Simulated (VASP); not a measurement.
These are PBE GGA, VASP's PBE PAW potentials (set 64) (plane waves; VASP) values and carry that method's errors.

A VASP calculation is set up with these files.

### POSCAR
```
TaC(110) slab
1
    3.1668175622    -0.0000000000    -0.0000000000
   -0.0000000000     4.4785566927     0.0000000000
    0.0000000000     0.0000000000    30.8964992168
Ta C
10 10
Direct
  0.0000000000   0.0000000000   0.2693800000
  0.5000000000   0.5000000000   0.3206290000
  0.0000000000   0.0000000000   0.3718780000
  0.5000000000   0.5000000000   0.4231270000
  0.0000000000   0.0000000000   0.4743760000
  0.5000000000   0.5000000000   0.5256240000
  0.0000000000   0.0000000000   0.5768730000
  0.5000000000   0.5000000000   0.6281220000
  0.0000000000   0.0000000000   0.6793710000
  0.5000000000   0.5000000000   0.7306200000
  0.5000000000   0.0000000000   0.3206290000
  0.0000000000   0.5000000000   0.2693800000
  0.5000000000   0.0000000000   0.4231270000
  0.0000000000   0.5000000000   0.3718780000
  0.5000000000   0.0000000000   0.5256240000
  0.0000000000   0.5000000000   0.4743760000
  0.5000000000   0.0000000000   0.6281220000
  0.0000000000   0.5000000000   0.5768730000
  0.5000000000   0.0000000000   0.7306200000
  0.0000000000   0.5000000000   0.6793710000
```

**KPOINTS**
```
Automatic mesh
0
Gamma
9 6 1
0 0 0
```

**INCAR**
```
SYSTEM  =  TaC(110) slab
PREC  =  Normal; ENCUT  =  450; LREAL  =  Auto
LASPH  =  .True.
EDIFF  =  1E-5; NELM  =  100; NELMIN  =  4
ALGO  =  Normal; LMAXMIX  =  6
ISMEAR  =  1; SIGMA  =  0.1
GGA  =  PE
IBRION  =  2; NSW  =  50; ISIF  =  2
EDIFFG  =  -0.03
LWAVE  =  .True.; LCHARG  =  .False.
DIPOL  =  0.5 0.5 0.5
LDIPOL  =  .True.; IDIPOL  =  3
```

POTCAR, in this order: Ta_pv C (PBE.64 set). Program: vasp_std.

The resulting files:

File OSZICAR:
```
...
DAV:  22    -0.215458074658E+03   -0.70174E-04   -0.11546E-05  2776   0.896E-03    0.470E-03
DAV:  23    -0.215458126454E+03   -0.51795E-04   -0.13251E-05  2792   0.896E-03    0.348E-03
DAV:  24    -0.215458155756E+03   -0.29302E-04   -0.52317E-06  2592   0.546E-03    0.171E-03
DAV:  25    -0.215458178807E+03   -0.23051E-04   -0.17479E-06  2496   0.309E-03    0.135E-03
DAV:  26    -0.215458199246E+03   -0.20440E-04   -0.11987E-06  2456   0.305E-03    0.110E-03
DAV:  27    -0.215458212613E+03   -0.13366E-04   -0.65698E-07  2424   0.160E-03    0.571E-04
DAV:  28    -0.215458220278E+03   -0.76649E-05   -0.50281E-07  2392   0.904E-04
   1 F= -.21545822E+03 E0= -.21545457E+03  d E =-.215458E+03
       N       E                     dE             d eps       ncg     rms          rms(c)
DAV:   1    -0.214386470679E+03    0.10717E+01   -0.22518E+02  3600   0.599E+01    0.605E+00
DAV:   2    -0.216332745049E+03   -0.19463E+01   -0.20526E+01  3682   0.174E+01    0.344E+00
DAV:   3    -0.217621781707E+03   -0.12890E+01   -0.81433E+00  4928   0.102E+01    0.424E+00
DAV:   4    -0.216238853556E+03    0.13829E+01   -0.66794E+00  5144   0.920E+00    0.119E+00
DAV:   5    -0.216238168853E+03    0.68470E-03   -0.49559E-01  4440   0.212E+00    0.704E-01
DAV:   6    -0.216232050199E+03    0.61187E-02   -0.56971E-02  4456   0.112E+00    0.439E-01
DAV:   7    -0.216231260336E+03    0.78986E-03   -0.17600E-02  4800   0.455E-01    0.253E-01
DAV:   8    -0.216231215048E+03    0.45288E-04   -0.47948E-03  4440   0.314E-01    0.956E-02
DAV:   9    -0.216231222199E+03   -0.71509E-05   -0.15147E-03  4566   0.216E-01    0.542E-02
DAV:  10    -0.216231170595E+03    0.51604E-04   -0.34948E-04  4216   0.940E-02    0.200E-02
DAV:  11    -0.216231180746E+03   -0.10151E-04   -0.68134E-05  3982   0.269E-02    0.115E-02
DAV:  12    -0.216231188457E+03   -0.77109E-05   -0.15143E-05  2680   0.180E-02
   2 F= -.21623119E+03 E0= -.21622897E+03  d E =-.772968E+00
       N       E                     dE             d eps       ncg     rms          rms(c)
DAV:   1    -0.216222296342E+03    0.88844E-02   -0.21176E+00  3612   0.553E+00    0.613E-01
DAV:   2    -0.216244859000E+03   -0.22563E-01   -0.20345E-01  4132   0.167E+00    0.440E-01
DAV:   3    -0.216252461686E+03   -0.76027E-02   -0.10434E-01  4744   0.133E+00    0.543E-01
DAV:   4    -0.216238377266E+03    0.14084E-01   -0.40214E-02  4904   0.102E+00    0.115E-01
DAV:   5    -0.216238474215E+03   -0.96949E-04   -0.31873E-03  4346   0.225E-01    0.673E-02
DAV:   6    -0.216238403215E+03    0.70999E-04   -0.47324E-04  4376   0.102E-01    0.423E-02
DAV:   7    -0.216238394970E+03    0.82452E-05   -0.35503E-04  4270   0.593E-02    0.203E-02
DAV:   8    -0.216238393667E+03    0.13028E-05   -0.52080E-05  3544   0.260E-02
   3 F= -.21623839E+03 E0= -.21623657E+03  d E =-.780173E+00
       N       E                     dE             d eps       ncg     rms          rms(c)
DAV:   1    -0.216193507527E+03    0.44887E-01   -0.18246E+01  3604   0.175E+01    0.914E-01
DAV:   2    -0.216303208696E+03   -0.10970E+00   -0.12040E+00  3842   0.433E+00    0.458E-01
DAV:   3    -0.216302800350E+03    0.40835E-03   -0.37967E-02  4620   0.669E-01    0.258E-01
DAV:   4    -0.216305152083E+03   -0.23517E-02   -0.12660E-02  4572   0.432E-01    0.222E-01
DAV:   5    -0.216303546079E+03    0.16060E-02   -0.18600E-02  4632   0.591E-01    0.135E-01
DAV:   6    -0.216302575712E+03    0.97037E-03   -0.27758E-03  4596   0.239E-01    0.403E-02
DAV:   7    -0.216302605552E+03   -0.29839E-04   -0.43159E-04  4576   0.631E-02    0.267E-02
DAV:   8    -0.216302599558E+03    0.59942E-05   -0.57732E-05  3746   0.296E-02
   4 F= -.21630260E+03 E0= -.21630096E+03  d E =-.642059E-01
       N       E                     dE             d eps       ncg     rms          rms(c)
DAV:   1    -0.216299419855E+03    0.31857E-02   -0.96024E-01  3608   0.401E+00    0.212E-01
DAV:   2    -0.216305198526E+03   -0.57787E-02   -0.63294E-02  3876   0.992E-01    0.107E-01
DAV:   3    -0.216305254909E+03   -0.56383E-04   -0.22345E-03  4606   0.169E-01    0.683E-02
DAV:   4    -0.216305823547E+03   -0.56864E-03   -0.32274E-03  4960   0.237E-01    0.977E-02
DAV:   5    -0.216305185325E+03    0.63822E-03   -0.20789E-03  4582   0.185E-01    0.208E-02
DAV:   6    -0.216305192891E+03   -0.75656E-05   -0.11883E-04  3846   0.365E-02    0.107E-02
DAV:   7    -0.216305193231E+03   -0.33973E-06   -0.87625E-06  2462   0.137E-02
   5 F= -.21630519E+03 E0= -.21630341E+03  d E =-.667996E-01
       N       E                     dE             d eps       ncg     rms          rms(c)
DAV:   1    -0.216300266109E+03    0.49268E-02   -0.17028E+00  3600   0.537E+00    0.400E-01
DAV:   2    -0.216311406368E+03   -0.11140E-01   -0.12009E-01  3858   0.138E+00    0.225E-01
DAV:   3    -0.216318797772E+03   -0.73914E-02   -0.37895E-02  4920   0.795E-01    0.335E-01
DAV:   4    -0.216310706670E+03    0.80911E-02   -0.26728E-02  4944   0.700E-01    0.795E-02
DAV:   5    -0.216310746632E+03   -0.39961E-04   -0.15120E-03  4394   0.170E-01    0.422E-02
DAV:   6    -0.216310724481E+03    0.22151E-04   -0.23146E-04  4384   0.761E-02    0.245E-02
DAV:   7    -0.216310721296E+03    0.31850E-05   -0.10691E-04  4140   0.352E-02    0.967E-03
DAV:   8    -0.216310720658E+03    0.63773E-06   -0.13480E-05  2482   0.147E-02
   6 F= -.21631072E+03 E0= -.21630889E+03  d E =-.552743E-02
       N       E                     dE             d eps       ncg     rms          rms(c)
DAV:   1    -0.216310596392E+03    0.12490E-03   -0.35471E-02  3610   0.775E-01    0.576E-02
DAV:   2    -0.216310827639E+03   -0.23125E-03   -0.25075E-03  3956   0.200E-01    0.324E-02
DAV:   3    -0.216310982881E+03   -0.15524E-03   -0.75254E-04  4832   0.110E-01    0.514E-02
DAV:   4    -0.216310814794E+03    0.16809E-03   -0.56469E-04  4072   0.104E-01    0.121E-02
DAV:   5    -0.216310814898E+03   -0.10455E-06   -0.31690E-05  3282   0.255E-02
   7 F= -.21631081E+03 E0= -.21630901E+03  d E =-.562167E-02
       N       E                     dE             d eps       ncg     rms          rms(c)
DAV:   1    -0.216307383792E+03    0.34310E-02   -0.70173E-01  3600   0.352E+00    0.182E-01
DAV:   2    -0.216313342530E+03   -0.59587E-02   -0.58499E-02  3944   0.980E-01    0.152E-01
DAV:   3    -0.216313260113E+03    0.82417E-04   -0.11811E-02  4528   0.469E-01    0.144E-01
DAV:   4    -0.216312337898E+03    0.92221E-03   -0.27808E-03  4622   0.243E-01    0.483E-02
DAV:   5    -0.216312368906E+03   -0.31008E-04   -0.36920E-04  4286   0.635E-02    0.231E-02
DAV:   6    -0.216312360111E+03    0.87951E-05   -0.69942E-05  3992   0.315E-02
   8 F= -.21631236E+03 E0= -.21631063E+03  d E =-.154521E-02
       N       E                     dE             d eps       ncg     rms          rms(c)
DAV:   1    -0.216312352319E+03    0.16586E-04   -0.18911E-03  3676   0.183E-01    0.108E-02
DAV:   2    -0.216312369434E+03   -0.17115E-04   -0.16423E-04  3976   0.523E-02    0.923E-03
DAV:   3    -0.216312368401E+03    0.10334E-05   -0.39260E-05  2784   0.281E-02    0.830E-03
DAV:   4    -0.216312365704E+03    0.26969E-05   -0.75471E-06  2328   0.135E-02
   9 F= -.21631237E+03 E0= -.21631065E+03  d E =-.155081E-02
       N       E                     dE             d eps       ncg     rms          rms(c)
DAV:   1    -0.216312249479E+03    0.11892E-03   -0.87367E-02  3600   0.117E+00    0.751E-02
DAV:   2    -0.216312624826E+03   -0.37535E-03   -0.44191E-03  3996   0.261E-01    0.415E-02
DAV:   3    -0.216312763289E+03   -0.13846E-03   -0.69012E-04  4776   0.107E-01    0.500E-02
DAV:   4    -0.216312624092E+03    0.13920E-03   -0.72855E-04  4312   0.113E-01    0.217E-02
DAV:   5    -0.216312610522E+03    0.13570E-04   -0.74339E-05  3788   0.390E-02    0.580E-03
DAV:   6    -0.216312610532E+03   -0.98989E-08   -0.91296E-06  2390   0.149E-02
  10 F= -.21631261E+03 E0= -.21631090E+03  d E =-.244828E-03
```

**OUTCAR**
```
------------------------ aborting loop because EDIFF is reached ----------------------------------------
  FORCE on cell =-STRESS in cart. coord.  units (eV):
  Direction    XX          YY          ZZ          XY          YZ          ZX
  --------------------------------------------------------------------------------------
  Total        3.8764760    -13.0788163     -0.6143953      0.0000000      0.0000000      0.0000000
  in kB       14.1735058    -47.8198961     -2.2464050      0.0000000      0.0000000      0.0000000
  external PRESSURE =     -11.9642651 kB  Pullay stress =       0.0000000 kB
  volume of cell :      438.20
      direct lattice vectors                 reciprocal lattice vectors
     3.166817562  0.000000000  0.000000000     0.315774427  0.000000000  0.000000000
     0.000000000  4.478556693  0.000000000     0.000000000  0.223286221  0.000000000
     0.000000000  0.000000000 30.896499217     0.000000000  0.000000000  0.032366126
 POSITION                                       TOTAL-FORCE (eV/Angst)
 -----------------------------------------------------------------------------------
      0.00000      0.00000      8.50288         0.000000      0.000000      0.005062
      1.58341      2.23928      9.79352         0.000000      0.000000     -0.006013
      0.00000      0.00000     11.46609         0.000000      0.000000      0.012620
      1.58341      2.23928     13.09553         0.000000      0.000000      0.003471
      0.00000      0.00000     14.68507         0.000000      0.000000      0.003155
      1.58341      2.23928     16.21143         0.000000      0.000000     -0.003155
      0.00000      0.00000     17.80096         0.000000      0.000000     -0.003471
      1.58341      2.23928     19.43041         0.000000      0.000000     -0.012620
      0.00000      0.00000     21.10297         0.000000      0.000000      0.006013
      1.58341      2.23928     22.39362         0.000000      0.000000     -0.005062
      1.58341      0.00000      9.88700         0.000000      0.000000      0.003502
      0.00000      2.23928      8.29541         0.000000      0.000000      0.008297
      1.58341      0.00000     13.06113         0.000000      0.000000     -0.009257
      0.00000      2.23928     11.49108         0.000000      0.000000      0.006777
      1.58341      0.00000     16.24684         0.000000      0.000000     -0.005749
      0.00000      2.23928     14.64966         0.000000      0.000000      0.005749
      1.58341      0.00000     19.40542         0.000000      0.000000     -0.006777
      0.00000      2.23928     17.83537         0.000000      0.000000      0.009257
      1.58341      0.00000     22.60109         0.000000      0.000000     -0.008297
      0.00000      2.23928     21.00950         0.000000      0.000000     -0.003502
 -----------------------------------------------------------------------------------
    total drift:                                0.000000      0.000000     -0.000000
  FREE ENERGIE OF THE ION-ELECTRON SYSTEM (eV)
  ---------------------------------------------------
  free  energy   TOTEN  =      -216.3126105323 eV

  energy  without entropy=     -216.3074902020  energy(sigma->0) =     -216.31090376

 reached required accuracy - stopping structural energy minimisation
```
(Selected blocks of OUTCAR.)

**CONTCAR**
```
TaC(110) slab
   1.00000000000000
     3.1668175621999999    0.0000000000000000    0.0000000000000000
     0.0000000000000000    4.4785566926999998    0.0000000000000000
     0.0000000000000000    0.0000000000000000   30.8964992167999988
  Ta              C
    10    10
Direct
     0.0000000000000000    0.0000000000000000    0.2752053193702677
     0.5000000000000000    0.5000000000000000    0.3169784523685273
     0.0000000000000000    0.0000000000000000    0.3711128526599128
     0.5000000000000000    0.5000000000000000    0.4238517277609201
     0.0000000000000000    0.0000000000000000    0.4752987621438991
     0.5000000000000000    0.5000000000000000    0.5247012378561008
     0.0000000000000000    0.0000000000000000    0.5761482722390798
     0.5000000000000000    0.5000000000000000    0.6288871473400873
     0.0000000000000000    0.0000000000000000    0.6830215476314726
     0.5000000000000000    0.5000000000000000    0.7247946806297324
     0.5000000000000000    0.0000000000000000    0.3200038754625916
     0.0000000000000000    0.5000000000000000    0.2684904134944641
     0.5000000000000000    0.0000000000000000    0.4227382077532039
     0.0000000000000000    0.5000000000000000    0.3719215886314785
     0.5000000000000000    0.0000000000000000    0.5258471170535316
     0.0000000000000000    0.5000000000000000    0.4741528829464683
     0.5000000000000000    0.0000000000000000    0.6280784113685217
     0.0000000000000000    0.5000000000000000    0.5772617922467960
     0.5000000000000000    0.0000000000000000    0.7315095865055359
     0.0000000000000000    0.5000000000000000    0.6799961245374085
```

OUTCAR:
```
 val. band max:        2.1543768893   @ k =   0.4444   0.0000   0.0000

 cond. band min:       2.2062462889   @ k =   0.2222   0.3333   0.0000


 Fermi energy:         2.1823996536

 k-point     1 :       0.0000    0.0000    0.0000
  band No.  band energies     occupation
      1     -33.5223      2.00000
      2     -33.4102      2.00000
      3     -33.3928      2.00000
      4     -33.3885      2.00000
      5     -33.3004      2.00000
      6     -33.2778      2.00000
      7     -33.2335      2.00000
      8     -33.1961      2.00000
      9     -33.1905      2.00000
     10     -33.1702      2.00000
     11     -33.1081      2.00000
     12     -33.1058      2.00000
     13     -33.0369      2.00000
     14     -33.0326      2.00000
     15     -33.0071      2.00000
     16     -32.9651      2.00000
     17     -32.9543      2.00000
     18     -32.9458      2.00000
     19     -32.9439      2.00000
     20     -32.9422      2.00000
     21     -32.9033      2.00000
     22     -32.9014      2.00000
     23     -32.7243      2.00000
     24     -32.7231      2.00000
     25     -32.7231      2.00000
     26     -32.7203      2.00000
     27     -32.4388      2.00000
     28     -32.4387      2.00000
     29     -32.3742      2.00000
     30     -32.3742      2.00000
     31     -12.3194      2.00000
     32     -11.7625      2.00000
     33     -11.1203      2.00000
     34     -10.3778      2.00000
     35     -10.1322      2.00000
     36      -9.8206      2.00000
     37      -9.4225      2.00000
     38      -9.4220      2.00000
     39      -8.4127      2.00000
     40      -8.3516      2.00000
     41      -4.8073      2.00000
     42      -4.4961      2.00000
     43      -4.0983      2.00000
     44      -3.2958      2.00000
     45      -3.0473      2.00000
     46      -2.7221      2.00000
     47      -2.6820      2.00000
     48      -2.6413      2.00000
     49      -2.6007      2.00000
     50      -2.5657      2.00000
     51      -2.4699      2.00000
...
```

At this cut-off the stress carries a Pulay error, which pulls relaxed volumes low. Unless said otherwise, spin-orbit coupling is left out, though it shifts the bands of the heavy elements here.

The cell is a thin slab with vacuum, built from TaC (rock salt): (110) face.
